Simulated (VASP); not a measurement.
# ThN (P4/nmm) in VASP: single point with PBEsol

Aim: the single point of ThN with PBEsol.

Program: VASP 6.6.1. These are calculated values, not measurements. Logs are shortened: lines on timing, memory, paths and dates and some standing lists are left out, and cuts for length are marked.

### Step 1. Starting point

The structure is tetragonal, space group P4/nmm (No. 129). The conventional cell has a = 4.262 Å, b = 4.262 Å, c = 5.371 Å, α = 90.00°, β = 90.00°, γ = 90.00°. Th (site symmetry 4mm) has 4 N at 2.48 Å as nearest neighbours. Around N (site symmetry -4m2) lie 4 Th at 2.48 Å.

The cell comes from a database or a generator and needn't be the stable form of this composition.

### Step 2. Single point, PBEsol

The input, INCAR:

```
SYSTEM = ThN
  PREC = Accurate
  ENCUT = 520
  EDIFF = 1E-6
  ISMEAR = 0
  SIGMA = 0.05
  LREAL = .FALSE.
  LASPH = .TRUE.
  NELM = 100
  ALGO = Normal
  ISIF = 2
  LWAVE = .FALSE.
  LCHARG = .FALSE.
  GGA = PS
  NBANDS = 25
```

The input, KPOINTS:

```
regular mesh
0
G
  4 4 4
  0 0 0
```

The input, POSCAR:

```
ThN
1.0
    4.2622463608      0.0000000000      0.0000000000
    0.0000000000      4.2622463608      0.0000000000
    0.0000000000      0.0000000000      5.3707851987
Th N
2 2
Direct
    0.5000000000      0.0000000000      0.2368000000
    0.0000000000      0.5000000000      0.7632000000
    0.0000000000      0.0000000000      0.0000000000
    0.5000000000      0.5000000000      0.0000000000
```

Potentials or basis: VASP PAW PBE potentials, release 64 (Th, N).

The run is started by

```bash
cat potpaw_PBE.64/Th/POTCAR potpaw_PBE.64/N/POTCAR > POTCAR
mpirun -np 1 vasp_std > vasp.out
```

OUTCAR:

```text
SYSTEM = ThN
   PREC = Accurate
   ENCUT = 520
   EDIFF = 1E-6
   ISMEAR = 0
   LREAL = .FALSE.
   LASPH = .TRUE.
   NELM = 100
   ISIF = 2
   GGA = PS

 ion  position               nearest neighbor table
   1  0.500  0.000  0.237-   3 2.48   4 2.48   4 2.48   3 2.48
   2  0.000  0.500  0.763-   3 2.48   4 2.48   3 2.48   4 2.48
   3  0.000  0.000  0.000-   1 2.48   2 2.48   2 2.48   1 2.48
   4  0.500  0.500  0.000-   1 2.48   2 2.48   1 2.48   2 2.48

  LATTYP: Found a simple tetragonal cell.
 ALAT       =     4.2622463608
 C/A-ratio  =     1.2600832388

  Lattice vectors:

 A1 = (   4.2622463608,   0.0000000000,   0.0000000000)
 A2 = (   0.0000000000,   4.2622463608,   0.0000000000)
 A3 = (   0.0000000000,   0.0000000000,   5.3707851987)

Analysis of symmetry for initial positions (statically):
=====================================================================
 Subroutine PRICEL returns:
 Original cell was already a primitive cell.

 Routine SETGRP: Setting up the symmetry group for a
 simple tetragonal supercell.

 Subroutine GETGRP returns: Found 16 space group operations
 (whereof  8 operations were pure point group operations)
 out of a pool of 16 trial point group operations.

The static configuration has the point symmetry D_2d.
 The point group associated with its full space group is D_4h.

Analysis of symmetry for dynamics (positions and initial velocities):
=====================================================================
 Subroutine PRICEL returns:
 Original cell was already a primitive cell.

 Routine SETGRP: Setting up the symmetry group for a
 simple tetragonal supercell.

 Subroutine GETGRP returns: Found 16 space group operations
 (whereof  8 operations were pure point group operations)
 out of a pool of 16 trial point group operations.

The dynamic configuration has the point symmetry D_2d.
 The point group associated with its full space group is D_4h.

 Subroutine INISYM returns: Found 16 space group operations
 (whereof  8 operations are pure point group operations),
 and found     1 'primitive' translations

----------------------------------------------------------------------------------------

                                     Primitive cell

  volume of cell :      97.5697

  direct lattice vectors                    reciprocal lattice vectors
     4.262246361  0.000000000  0.000000000     0.234618066  0.000000000  0.000000000
     0.000000000  4.262246361  0.000000000     0.000000000  0.234618066  0.000000000
     0.000000000  0.000000000  5.370785199     0.000000000  0.000000000  0.186192514

  length of vectors
     4.262246361  4.262246361  5.370785199     0.234618066  0.234618066  0.186192514

  position of ions in fractional coordinates (direct lattice)
     0.500000000  0.000000000  0.236800000
     0.000000000  0.500000000  0.763200000
     0.000000000  0.000000000  0.000000000
     0.500000000  0.500000000  0.000000000

  ion indices of the primitive-cell ions
   primitive index   ion index
                 1           1
                 2           2
                 3           3
                 4           4

----------------------------------------------------------------------------------------

 KPOINTS: regular mesh

Automatic generation of k-mesh.
 Grid dimensions read from file:
 generate k-points for:    4    4    4

 Generating k-lattice:

  Cartesian coordinates                     Fractional coordinates (reciprocal lattice)
     0.058654517  0.000000000  0.000000000     0.250000000  0.000000000  0.000000000
     0.000000000  0.058654517  0.000000000     0.000000000  0.250000000  0.000000000
     0.000000000  0.000000000  0.046548129     0.000000000  0.000000000  0.250000000

  Length of vectors
     0.058654517  0.058654517  0.046548129

  Shift w.r.t. Gamma in fractional coordinates (k-lattice)
     0.000000000  0.000000000  0.000000000

 Subroutine IBZKPT returns following result:
 ===========================================

 Found     18 irreducible k-points:

 Following reciprocal coordinates:
            Coordinates               Weight
  0.000000  0.000000  0.000000      1.000000
  0.250000  0.000000  0.000000      4.000000
  0.500000  0.000000  0.000000      2.000000
  0.250000  0.250000  0.000000      4.000000
  0.500000  0.250000  0.000000      4.000000
  0.500000  0.500000  0.000000      1.000000
[... 10 lines left out ...]
  0.500000  0.250000  0.500000      4.000000
  0.500000  0.500000  0.500000      1.000000
   k-points           NKPTS =     18   k-points in BZ     NKDIM =     18   number of bands    NBANDS=     25
   number of dos      NEDOS =    301   number of ions     NIONS =      4
   total plane-waves  NPLWV =  40960
   dimension x,y,z NGX =    32 NGY =   32 NGZ =   40
   dimension x,y,z NGXF=    64 NGYF=   64 NGZF=   80
   ions per type =               2   2
   NGX,Y,Z   is equivalent  to a cutoff of  12.48, 12.48, 12.38 a.u.
   NGXF,Y,Z  is equivalent  to a cutoff of  24.96, 24.96, 24.76 a.u.
 SYSTEM =  ThN
   PREC   = accura    normal or accurate (medium, high low for compatibility)
   ISTART =      0    job   : 0-new  1-cont  2-samecut
   ICHARG =      2    charge: 1-file 2-atom 10-const
   ISPIN  =      1    spin polarized calculation?
   LNONCOLLINEAR =      F non collinear calculations
   LSORBIT =      F    spin-orbit coupling
   LASPH  =      T    aspherical Exc in radial PAW
   ENCUT  =  520.0 eV  38.22 Ry    6.18 a.u.   7.92  7.92  9.99*2*pi/ulx,y,z
   NELM   =    100;   NELMIN=  2; NELMDL= -5     # of ELM steps
   EDIFF  = 0.1E-05   stopping-criterion for ELM
   LREAL  =      F    real-space projection
   EDIFFG = 0.1E-04   stopping-criterion for IOM
   NSW    =      0    number of steps for IOM
   IBRION =     -1    ionic relax: 0-MD 1-quasi-New 2-CG
   NFREE  =      0    steps in history (QN), initial steepest desc. (CG)
   ISIF   =      2    stress and relaxation
   ISYM   =      2    0-nonsym 1-usesym 2-fastsym
   POTIM  = 0.5000    time-step for ionic-motion
   TEBEG  =    0.0;   TEEND  =   0.0 temperature during run
   PSTRESS=    0.0 pullay stress
   NELECT =      34.0000    total number of electrons
   NUPDOWN=      -1.0000    fix difference up-down
   EMIN   =  10.00;   EMAX   =-10.00  energy-range for DOS
   EFERMI =   0.00;   METHOD = LEGACY
   ISMEAR =     0;   SIGMA  =   0.05  broadening in eV -4-tet -1-fermi 0-gaus
   EFERMI_NEDOS =   21; number of points for ismear=-14 and -15
   IALGO  =     38    algorithm
   IMIX   =      4    mixing-type and parameters
     AMIX     =   0.40;   BMIX     =  1.00
     AMIX_MAG =   1.60;   BMIX_MAG =  1.00
  volume/ion in A,a.u.               =      24.39       164.61
  Fermi-wavevector in a.u.,A,eV,Ry     =   1.152027  2.177016 18.057208  1.327167
  Thomas-Fermi vector in A             =   2.288681
   LORBIT       =      0    0 simple, 1 ext, 2 COOP (PROOUT), +10 PAW based schemes
   GGA     = PS    functional components
   LHFCALC =     F    Hartree Fock is set to
   AEXX    =    0.0000 exact exchange contribution
   IVDW    =     0    specifies the selected vdW correction
   LEPSILON=     F    determine dielectric tensor
   LRPA    =     F    only Hartree local field effects (RPA)
 non-spin polarized calculation
 Gauss-broadening in eV      SIGMA  =   0.05
  energy-cutoff  :      520.00
  volume of cell :       97.57
 maximum number of plane-waves:      2652
 NGX is ok and might be reduce to    32
   NGX = 15   NGY = 15   NGZ = 19

 number of electron      33.9999995 magnetization

 Free energy of the ion-electron system (eV)
  ---------------------------------------------------
  ext. energy  EPLUGINS =         0.00000000
  ---------------------------------------------------
  free energy    TOTEN  =       -37.46599979 eV

  energy without entropy =      -37.45361590  energy(sigma->0) =      -37.45980784

 E-fermi :   5.1992     XC(G=0): -10.0122

 val. band max:        5.1969245169   @ k =   0.5000   0.5000   0.5000
 cond. band min:       5.2678466843   @ k =   0.2500   0.0000   0.0000
 fundamental gap:      0.0709221674
 Fermi energy:         5.1991902898

 k-point     1 :       0.0000    0.0000    0.0000
  band No.  band energies     occupation
      1     -34.2415      2.00000
      2     -34.1626      2.00000
      3     -13.0851      2.00000
      4     -12.2853      2.00000
      5     -12.2853      2.00000
      6     -11.8217      2.00000
[... 17 lines left out ...]
     24       7.8090      0.00000
     25       7.8091      0.00000

 k-point     2 :       0.2500    0.0000    0.0000
  band No.  band energies     occupation
      1     -34.2250      2.00000
      2     -34.1691      2.00000
      3     -13.0064      2.00000
      4     -12.6025      2.00000
      5     -12.2062      2.00000
      6     -12.0988      2.00000
[... 17 lines left out ...]
     24       7.7277      0.00000
     25       7.9423      0.00000

 k-point     3 :       0.5000    0.0000    0.0000
  band No.  band energies     occupation
      1     -34.1920      2.00000
      2     -34.1920      2.00000
      3     -12.9234      2.00000
      4     -12.9234      2.00000
      5     -12.1531      2.00000
      6     -12.1531      2.00000
[... 17 lines left out ...]
     24       7.8560      0.00000
     25       7.9338      0.00000

 k-point     4 :       0.2500    0.2500    0.0000
  band No.  band energies     occupation
      1     -34.2118      2.00000
      2     -34.1722      2.00000
      3     -13.0137      2.00000
      4     -12.8258      2.00000
      5     -12.2523      2.00000
      6     -12.2026      2.00000
[... 17 lines left out ...]
     24       7.6124      0.00000
     25       7.8760      0.00000
[... 309 lines left out ...]
 k-point    16 :       0.2500    0.2500    0.5000
  band No.  band energies     occupation
      1     -34.1992      2.00000
      2     -34.1844      2.00000
      3     -13.1048      2.00000
      4     -12.6796      2.00000
      5     -12.4738      2.00000
      6     -12.1086      2.00000
[... 17 lines left out ...]
     24       7.7027      0.00000
     25       7.7753      0.00000

 k-point    17 :       0.5000    0.2500    0.5000
  band No.  band energies     occupation
      1     -34.1867      2.00000
      2     -34.1867      2.00000
      3     -13.0789      2.00000
      4     -13.0789      2.00000
      5     -12.2539      2.00000
      6     -12.2539      2.00000
[... 17 lines left out ...]
     24       7.6620      0.00000
     25       7.9137      0.00000

 k-point    18 :       0.5000    0.5000    0.5000
  band No.  band energies     occupation
      1     -34.1817      2.00000
      2     -34.1817      2.00000
      3     -13.0933      2.00000
      4     -13.0933      2.00000
      5     -12.2464      2.00000
      6     -12.2464      2.00000
[... 17 lines left out ...]
     24       7.7312      0.00000
     25       7.9323      0.00000

------------------------ aborting loop because EDIFF is reached ----------------------------------------

  FORCE on cell =-STRESS in cart. coord.  units (eV):
  Direction    XX          YY          ZZ          XY          YZ          ZX
  --------------------------------------------------------------------------------------
  -------------------------------------------------------------------------------------
  Total       -8.8737859     -8.8737859     -8.6522466      0.0000000      0.0000000      0.0000000
  in kB     -145.7151298   -145.7151298   -142.0772658      0.0000000      0.0000000      0.0000000
  external PRESSURE =    -144.5025085 kB  Pullay stress =       0.0000000 kB

 VOLUME and BASIS-vectors are now :
 -----------------------------------------------------------------------------
  energy-cutoff  :      520.00
  volume of cell :       97.57
      direct lattice vectors                 reciprocal lattice vectors
     4.262246361  0.000000000  0.000000000     0.234618066  0.000000000  0.000000000
     0.000000000  4.262246361  0.000000000     0.000000000  0.234618066  0.000000000
     0.000000000  0.000000000  5.370785199     0.000000000  0.000000000  0.186192514

 POSITION                                       TOTAL-FORCE (eV/Angst)
 -----------------------------------------------------------------------------------
      2.13112      0.00000      1.27180         0.000000      0.000000     -4.809079
      0.00000      2.13112      4.09898        -0.000000     -0.000000      4.809079
      0.00000      0.00000      0.00000        -0.000000      0.000000      0.000000
      2.13112      2.13112      0.00000         0.000000     -0.000000      0.000000
 -----------------------------------------------------------------------------------
    total drift:                                0.000000     -0.000000     -0.000000

  FREE ENERGIE OF THE ION-ELECTRON SYSTEM (eV)
  ---------------------------------------------------
  free  energy   TOTEN  =       -37.4659997865 eV

  energy  without entropy=      -37.4536158956  energy(sigma->0) =      -37.45980784
```

Run time: 20 s. Hardware: 1 thread of Intel Xeon 6975P-C (Granite Rapids), shared host; peak memory 0.21 GiB.

What came out:

- Free energy: -37.4660 eV
- Pressure: -14.5 GPa
- Largest force: 4.809 eV/Å
- Band gap on the k mesh: none (metal or under the smearing width)

Forces on the atoms (eV/Å):
```
Th   0.000  0.000 -4.809
Th   0.000  0.000  4.809
N    0.000  0.000  0.000
N    0.000  0.000  0.000
```

Levels at points of the mesh, in eV from the Fermi level:
```csv
k point,band 14,band 15,band 16,band 17,band 18,band 19,band 20,band 21
"(0.00, 0.00, 0.00)",-3.23,-1.58,-1.52,-1.52,0.40,1.42,1.85,1.85
"(0.50, 0.00, 0.00)",-2.77,-2.49,-2.49,-0.33,-0.33,1.38,1.38,1.51
"(0.50, 0.50, 0.00)",-1.74,-1.65,-1.65,-0.03,-0.03,0.73,0.73,2.36
"(0.00, 0.00, 0.50)",-3.19,-1.83,-1.83,-0.18,0.32,1.30,2.03,2.03
"(0.50, 0.00, 0.50)",-2.83,-2.45,-2.45,0.27,0.27,1.42,1.42,1.82
"(0.50, 0.50, 0.50)",-1.74,-1.62,-1.62,0.00,0.00,0.07,0.07,2.23
```

Caveat: the k mesh is coarse (spacing up to 0.37 Å⁻¹), so the values aren't converged; the PAW data sets were made with another functional, which shifts forces and pressure a little; spin-orbit coupling is left out, which moves the levels of the heavy elements.
